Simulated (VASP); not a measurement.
# ScI3 (Im-3m) in VASP: single point with PBE+U

Aim: the single point of ScI3 with PBE+U.

All numbers are computed with VASP 6.6.1; they aren't measurements. Logs are shortened: lines on timing, memory, paths and dates and some standing lists are left out, and cuts for length are marked.

### Step 1. The cell of the first run

The structure is cubic, space group Im-3m (No. 229). Conventional cell: a = 6.851 Å, b = 6.851 Å, c = 6.851 Å, α = 90.00°, β = 90.00°, γ = 90.00°. Sc (site symmetry m-3m) has 6 I at 3.43 Å within 4.5 Å. Within 4.5 Å of I (site symmetry 4/mmm) lie 2 Sc at 3.43 Å and 4 I at 3.43 Å.

### Step 2. Single point, PBE+U, collinear spin

File INCAR:

```
SYSTEM = ScI3
PREC = Accurate
ENCUT = 500
EDIFF = 1E-6
ISMEAR = 0
SIGMA = 0.1
LREAL = .FALSE.
LASPH = .TRUE.
NELM = 200
ALGO = Normal
ISIF = 2
LWAVE = .FALSE.
LCHARG = .FALSE.
ISPIN = 2
MAGMOM = 0.2 0.2 0.2 0.2
LORBIT = 11
LMAXMIX = 4
LDAU = .TRUE.
LDAUTYPE = 2
LDAUL = 2 -1
LDAUU = 3 0
LDAUJ = 0 0
LDAUPRINT = 1
GGA = PE
NBANDS = 28
GGA_COMPAT = .FALSE.
```

File KPOINTS:

```
regular mesh
0
G
  10 10 10
  0 0 0
```

File POSCAR:

```
ScI3
1.0
   -3.4253598738      3.4253598738      3.4253598738
    3.4253598738     -3.4253598738      3.4253598738
    3.4253598738      3.4253598738     -3.4253598738
Sc I
1 3
Direct
    0.0000000000      0.0000000000      0.0000000000
    0.0000000000      0.5000000000      0.5000000000
    0.5000000000      0.0000000000      0.5000000000
    0.5000000000      0.5000000000      0.0000000000
```

Potentials or basis: VASP PAW PBE potentials, release 64 (Sc_sv, I).

Started as:

```sh
$ cat potpaw_PBE.64/Sc_sv/POTCAR potpaw_PBE.64/I/POTCAR > POTCAR
$ mpirun -np 1 vasp_std > vasp.out
```

OUTCAR:

```text
SYSTEM = ScI3
   PREC = Accurate
   ENCUT = 500
   EDIFF = 1E-6
   ISMEAR = 0
   LREAL = .FALSE.
   LASPH = .TRUE.
   NELM = 200
   ISIF = 2
   ISPIN = 2
   LORBIT = 11
   GGA = PE

 ion  position               nearest neighbor table
   1  0.000  0.000  0.000-   2 3.43   3 3.43   4 3.43   2 3.43   3 3.43   4 3.43
   2  0.000  0.500  0.500-   1 3.43   3 3.43   4 3.43   1 3.43   4 3.43   3 3.43
   3  0.500  0.000  0.500-   1 3.43   2 3.43   4 3.43   4 3.43   1 3.43   2 3.43
   4  0.500  0.500  0.000-   1 3.43   2 3.43   3 3.43   3 3.43   2 3.43   1 3.43

  LATTYP: Found a body centered cubic cell.
 ALAT       =     6.8507197476

  Lattice vectors:

 A1 = (  -3.4253598738,   3.4253598738,   3.4253598738)
 A2 = (   3.4253598738,  -3.4253598738,   3.4253598738)
 A3 = (   3.4253598738,   3.4253598738,  -3.4253598738)

Analysis of symmetry for initial positions (statically):
=====================================================================
 Subroutine PRICEL returns:
 Original cell was already a primitive cell.

 Routine SETGRP: Setting up the symmetry group for a
 body centered cubic supercell.

 Subroutine GETGRP returns: Found 48 space group operations
 (whereof 48 operations were pure point group operations)
 out of a pool of 48 trial point group operations.

The static configuration has the point symmetry O_h .

Analysis of symmetry for dynamics (positions and initial velocities):
=====================================================================
 Subroutine PRICEL returns:
 Original cell was already a primitive cell.

 Routine SETGRP: Setting up the symmetry group for a
 body centered cubic supercell.

 Subroutine GETGRP returns: Found 48 space group operations
 (whereof 48 operations were pure point group operations)
 out of a pool of 48 trial point group operations.

The dynamic configuration has the point symmetry O_h .

Analysis of structural, dynamic, and magnetic symmetry:
=====================================================================
 Subroutine PRICEL returns:
 Original cell was already a primitive cell.

 Routine SETGRP: Setting up the symmetry group for a
 body centered cubic supercell.

 Subroutine GETGRP returns: Found 48 space group operations
 (whereof 48 operations were pure point group operations)
 out of a pool of 48 trial point group operations.

The overall configuration has the point symmetry O_h .

 Subroutine INISYM returns: Found 48 space group operations
 (whereof 48 operations are pure point group operations),
 and found     1 'primitive' translations

----------------------------------------------------------------------------------------

                                     Primitive cell

  volume of cell :     160.7602

  direct lattice vectors                    reciprocal lattice vectors
    -3.425359874  3.425359874  3.425359874     0.000000000  0.145970064  0.145970064
     3.425359874 -3.425359874  3.425359874     0.145970064  0.000000000  0.145970064
     3.425359874  3.425359874 -3.425359874     0.145970064  0.145970064  0.000000000

  length of vectors
     5.932897336  5.932897336  5.932897336     0.206432844  0.206432844  0.206432844

  position of ions in fractional coordinates (direct lattice)
     0.000000000  0.000000000  0.000000000
     0.000000000  0.500000000  0.500000000
     0.500000000  0.000000000  0.500000000
     0.500000000  0.500000000  0.000000000

  ion indices of the primitive-cell ions
   primitive index   ion index
                 1           1
                 2           2
                 3           3
                 4           4

----------------------------------------------------------------------------------------

 KPOINTS: regular mesh

Automatic generation of k-mesh.
 Grid dimensions read from file:
 generate k-points for:   10   10   10

 Generating k-lattice:

  Cartesian coordinates                     Fractional coordinates (reciprocal lattice)
     0.000000000  0.014597006  0.014597006     0.100000000  0.000000000  0.000000000
     0.014597006  0.000000000  0.014597006     0.000000000  0.100000000  0.000000000
     0.014597006  0.014597006  0.000000000     0.000000000  0.000000000  0.100000000

  Length of vectors
     0.020643284  0.020643284  0.020643284

  Shift w.r.t. Gamma in fractional coordinates (k-lattice)
     0.000000000  0.000000000  0.000000000

 Subroutine IBZKPT returns following result:
 ===========================================

 Found     47 irreducible k-points:

 Following reciprocal coordinates:
            Coordinates               Weight
  0.000000  0.000000  0.000000      1.000000
  0.100000  0.000000  0.000000     12.000000
  0.200000  0.000000  0.000000     12.000000
  0.300000  0.000000  0.000000     12.000000
  0.400000  0.000000  0.000000     12.000000
  0.500000  0.000000  0.000000      6.000000
[... 16 lines left out ...]
  0.300000  0.300000  0.100000      8.000000
 -0.300000  0.300000  0.100000     24.000000
 [... further k-points ...]
   k-points           NKPTS =     47   k-points in BZ     NKDIM =     47   number of bands    NBANDS=     28
   number of dos      NEDOS =    301   number of ions     NIONS =      4
   total plane-waves  NPLWV = 110592
   dimension x,y,z NGX =    48 NGY =   48 NGZ =   48
   dimension x,y,z NGXF=    96 NGYF=   96 NGZF=   96
   ions per type =               1   3
   NGX,Y,Z   is equivalent  to a cutoff of  13.45, 13.45, 13.45 a.u.
   NGXF,Y,Z  is equivalent  to a cutoff of  26.90, 26.90, 26.90 a.u.
 SYSTEM =  ScI3
   PREC   = accura    normal or accurate (medium, high low for compatibility)
   ISTART =      0    job   : 0-new  1-cont  2-samecut
   ICHARG =      2    charge: 1-file 2-atom 10-const
   ISPIN  =      2    spin polarized calculation?
   LNONCOLLINEAR =      F non collinear calculations
   LSORBIT =      F    spin-orbit coupling
   LASPH  =      T    aspherical Exc in radial PAW
   ENCUT  =  500.0 eV  36.75 Ry    6.06 a.u.  10.82 10.82 10.82*2*pi/ulx,y,z
   NELM   =    200;   NELMIN=  2; NELMDL= -5     # of ELM steps
   EDIFF  = 0.1E-05   stopping-criterion for ELM
   LREAL  =      F    real-space projection
   EDIFFG = 0.1E-04   stopping-criterion for IOM
   NSW    =      0    number of steps for IOM
   IBRION =     -1    ionic relax: 0-MD 1-quasi-New 2-CG
   NFREE  =      0    steps in history (QN), initial steepest desc. (CG)
   ISIF   =      2    stress and relaxation
   ISYM   =      2    0-nonsym 1-usesym 2-fastsym
   POTIM  = 0.5000    time-step for ionic-motion
   TEBEG  =    0.0;   TEEND  =   0.0 temperature during run
   PSTRESS=    0.0 pullay stress
   NELECT =      32.0000    total number of electrons
   NUPDOWN=      -1.0000    fix difference up-down
   EMIN   =  10.00;   EMAX   =-10.00  energy-range for DOS
   EFERMI =   0.00;   METHOD = LEGACY
   ISMEAR =     0;   SIGMA  =   0.10  broadening in eV -4-tet -1-fermi 0-gaus
   EFERMI_NEDOS =   21; number of points for ismear=-14 and -15
   IALGO  =     38    algorithm
   IMIX   =      4    mixing-type and parameters
     AMIX     =   0.40;   BMIX     =  1.00
     AMIX_MAG =   1.60;   BMIX_MAG =  1.00
  volume/ion in A,a.u.               =      40.19       271.22
  Fermi-wavevector in a.u.,A,eV,Ry     =   0.955870  1.806332 12.431460  0.913687
  Thomas-Fermi vector in A             =   2.084746
   LORBIT       =     11    0 simple, 1 ext, 2 COOP (PROOUT), +10 PAW based schemes
 LDA+U is selected, type is set to LDAUTYPE =  2
   angular momentum for each species LDAUL =     2   -1
   U (eV)           for each species LDAUU =   3.0  0.0
   J (eV)           for each species LDAUJ =   0.0  0.0
   GGA     = PE    functional components
   LHFCALC =     F    Hartree Fock is set to
   AEXX    =    0.0000 exact exchange contribution
   IVDW    =     0    specifies the selected vdW correction
   LEPSILON=     F    determine dielectric tensor
   LRPA    =     F    only Hartree local field effects (RPA)
 spin polarized calculation
 Gauss-broadening in eV      SIGMA  =   0.10
  energy-cutoff  :      500.00
  volume of cell :      160.76
 maximum number of plane-waves:      4124
 NGX is ok and might be reduce to    48
   NGX = 21   NGY = 21   NGZ = 21

 number of electron      32.0000001 magnetization       0.0000360

atom =   1  type =  1  l = 2

 onsite density matrix

spin component  1

  0.0988  0.0000 -0.0000  0.0000  0.0000
  0.0000  0.0988 -0.0000 -0.0000 -0.0000
 -0.0000 -0.0000  0.0468 -0.0000 -0.0000
  0.0000 -0.0000 -0.0000  0.0988 -0.0000
  0.0000 -0.0000 -0.0000 -0.0000  0.0468

spin component  2

  0.0989  0.0000 -0.0000  0.0000  0.0000
  0.0000  0.0989 -0.0000 -0.0000 -0.0000
 -0.0000 -0.0000  0.0468 -0.0000 -0.0000
  0.0000 -0.0000 -0.0000  0.0989 -0.0000
  0.0000 -0.0000 -0.0000 -0.0000  0.0468

 occupancies and eigenvectors

  o =  0.0468  v =  0.0000 -0.0000  0.0070  0.0000 -1.0000  0.0000  0.0000  0.0000  0.0000  0.0000      0.0000  0.0000  0.0000  0.0000  0.0000  0.0000  0.0000  0.0000  0.0000  0.0000
  o =  0.0468  v =  0.0000 -0.0000 -1.0000  0.0000 -0.0070  0.0000  0.0000  0.0000  0.0000  0.0000      0.0000  0.0000  0.0000  0.0000  0.0000  0.0000  0.0000  0.0000  0.0000  0.0000
  o =  0.0468  v =  0.0000  0.0000  0.0000  0.0000  0.0000  0.0000  0.0000  0.2612 -0.0000 -0.9653      0.0000  0.0000  0.0000  0.0000  0.0000  0.0000  0.0000  0.0000  0.0000  0.0000
  o =  0.0468  v =  0.0000  0.0000  0.0000  0.0000  0.0000  0.0000  0.0000  0.9653  0.0000  0.2612      0.0000  0.0000  0.0000  0.0000  0.0000  0.0000  0.0000  0.0000  0.0000  0.0000
  o =  0.0988  v =  0.0000  0.6970  0.0000  0.7171  0.0000  0.0000  0.0000  0.0000  0.0000  0.0000      0.0000  0.0000  0.0000  0.0000  0.0000  0.0000  0.0000  0.0000  0.0000  0.0000
  o =  0.0988  v =  0.0000 -0.7171  0.0000  0.6970  0.0000  0.0000  0.0000  0.0000  0.0000  0.0000      0.0000  0.0000  0.0000  0.0000  0.0000  0.0000  0.0000  0.0000  0.0000  0.0000
  o =  0.0988  v =  1.0000  0.0000  0.0000  0.0000  0.0000  0.0000  0.0000  0.0000  0.0000  0.0000      0.0000  0.0000  0.0000  0.0000  0.0000  0.0000  0.0000  0.0000  0.0000  0.0000
  o =  0.0989  v =  0.0000  0.0000  0.0000  0.0000  0.0000  0.0000 -0.7299  0.0000 -0.6835  0.0000      0.0000  0.0000  0.0000  0.0000  0.0000  0.0000  0.0000  0.0000  0.0000  0.0000
  o =  0.0989  v =  0.0000  0.0000  0.0000  0.0000  0.0000  0.0000 -0.6835 -0.0000  0.7299 -0.0000      0.0000  0.0000  0.0000  0.0000  0.0000  0.0000  0.0000  0.0000  0.0000  0.0000
  o =  0.0989  v =  0.0000  0.0000  0.0000  0.0000  0.0000  1.0000  0.0000  0.0000  0.0000  0.0000      0.0000  0.0000  0.0000  0.0000  0.0000  0.0000  0.0000  0.0000  0.0000  0.0000

 number of electron      32.0000001 magnetization      -0.0001503

 Free energy of the ion-electron system (eV)
  ---------------------------------------------------
  ext. energy  EPLUGINS =         0.00000000
  ---------------------------------------------------
  free energy    TOTEN  =        -9.66922211 eV

  energy without entropy =       -9.64180742  energy(sigma->0) =       -9.65551476

 E-fermi :   3.9138     XC(G=0):  -8.1558

 val. band max:        3.9039595119   @ k =  -0.3000   0.3000   0.3000
 cond. band min:       3.9143978604   @ k =  -0.4000   0.4000   0.3000
 fundamental gap:      0.0104383485
 Fermi energy:         3.9138023655

 spin component 1

 k-point     1 :       0.0000    0.0000    0.0000
  band No.  band energies     occupation
      1     -49.0270      1.00000
      2     -27.5656      1.00000
      3     -27.5656      1.00000
      4     -27.5656      1.00000
      5      -9.7837      1.00000
      6      -8.3601      1.00000
[... 1481 lines left out ...]
     27      10.1311      0.00000
     28      10.7527      0.00000

 [... further k-points ...]

------------------------ aborting loop because EDIFF is reached ----------------------------------------

  FORCE on cell =-STRESS in cart. coord.  units (eV):
  Direction    XX          YY          ZZ          XY          YZ          ZX
  --------------------------------------------------------------------------------------
  -------------------------------------------------------------------------------------
  Total       -0.4756349     -0.4756349     -0.4756349     -0.0000000     -0.0000000      0.0000000
  in kB       -4.7402980     -4.7402980     -4.7402980     -0.0000000     -0.0000000      0.0000000
  external PRESSURE =      -4.7402980 kB  Pullay stress =       0.0000000 kB

 VOLUME and BASIS-vectors are now :
 -----------------------------------------------------------------------------
  energy-cutoff  :      500.00
  volume of cell :      160.76
      direct lattice vectors                 reciprocal lattice vectors
    -3.425359874  3.425359874  3.425359874     0.000000000  0.145970064  0.145970064
     3.425359874 -3.425359874  3.425359874     0.145970064  0.000000000  0.145970064
     3.425359874  3.425359874 -3.425359874     0.145970064  0.145970064  0.000000000

 POSITION                                       TOTAL-FORCE (eV/Angst)
 -----------------------------------------------------------------------------------
      0.00000      0.00000      0.00000         0.000000      0.000000      0.000000
      3.42536      0.00000      0.00000        -0.000000      0.000000     -0.000000
      0.00000      3.42536      0.00000         0.000000      0.000000     -0.000000
      0.00000      0.00000      3.42536        -0.000000     -0.000000      0.000000
 -----------------------------------------------------------------------------------
    total drift:                               -0.000000     -0.000000      0.000000

  FREE ENERGIE OF THE ION-ELECTRON SYSTEM (eV)
  ---------------------------------------------------
  free  energy   TOTEN  =        -9.6692221091 eV

  energy  without entropy=       -9.6418074157  energy(sigma->0) =       -9.65551476

 total charge

# of ion       s       p       d       tot
------------------------------------------
    1        2.122   6.005   0.775   8.903
    2        1.522   2.738   0.019   4.279
    3        1.522   2.738   0.019   4.279
    4        1.522   2.738   0.019   4.279
--------------------------------------------------
tot          6.689  14.221   0.831  21.741

 magnetization (x)

# of ion       s       p       d       tot
------------------------------------------
    1       -0.000  -0.000  -0.001  -0.001
    2       -0.000   0.000  -0.000   0.000
    3       -0.000   0.000  -0.000   0.000
    4       -0.000   0.000  -0.000   0.000
--------------------------------------------------
tot         -0.000   0.000  -0.001  -0.000
```

Wall time 26 min (1 thread of Intel Xeon 8259CL, shared host); peak memory 0.56 GiB.

What came out:

| Item | Value |
| --- | --- |
| Free energy | -9.6692 eV |
| Pressure | -0.5 GPa |
| Band gap on the k mesh | zero (filled and empty bands overlap) |
| Net moment | 0.00 μB per cell |
| Valence electrons inside the program's atomic spheres | Sc 8.90; I 4.28 |

Levels at points of the mesh, in eV from the Fermi level:
Spin up:
```csv
k point,band 13,band 14,band 15,band 16,band 17,band 18,band 19,band 20
"(0.00, 0.00, 0.00)",-3.34,-0.39,-0.09,-0.09,-0.09,0.07,0.07,0.07
"(0.50, 0.00, 0.00)",-2.57,-2.51,-2.25,-0.13,0.28,0.29,0.49,0.52
"(0.50, 0.50, 0.50)",-2.81,-0.10,0.18,0.18,0.18,0.20,0.20,0.20
```
Spin down:
| k point | band 12 | band 13 | band 14 | band 15 | band 16 | band 17 | band 18 | band 19 | band 20 | band 21 |
| --- | --- | --- | --- | --- | --- | --- | --- | --- | --- | --- |
| (0.00, 0.00, 0.00) | -3.34 | -3.34 | -0.40 | -0.09 | -0.09 | -0.09 | 0.07 | 0.07 | 0.07 | 0.34 |
| (0.50, 0.00, 0.00) | -2.63 | -2.57 | -2.51 | -2.25 | -0.13 | 0.28 | 0.29 | 0.49 | 0.52 | 1.40 |
| (0.50, 0.50, 0.50) | -2.81 | -2.81 | -0.10 | 0.18 | 0.18 | 0.18 | 0.20 | 0.20 | 0.20 | 0.38 |

Eigenvalues of the final occupation matrices:
```csv
site,spin,trace,eigenvalues
site 1 d,1,0.39,0.05 0.05 0.10 0.10 0.10
site 1 d,2,0.39,0.05 0.05 0.10 0.10 0.10
```

Caveat: semilocal functionals underestimate gaps, and a narrow one can read as zero; spin-orbit coupling is left out, which moves the levels of the heavy elements.
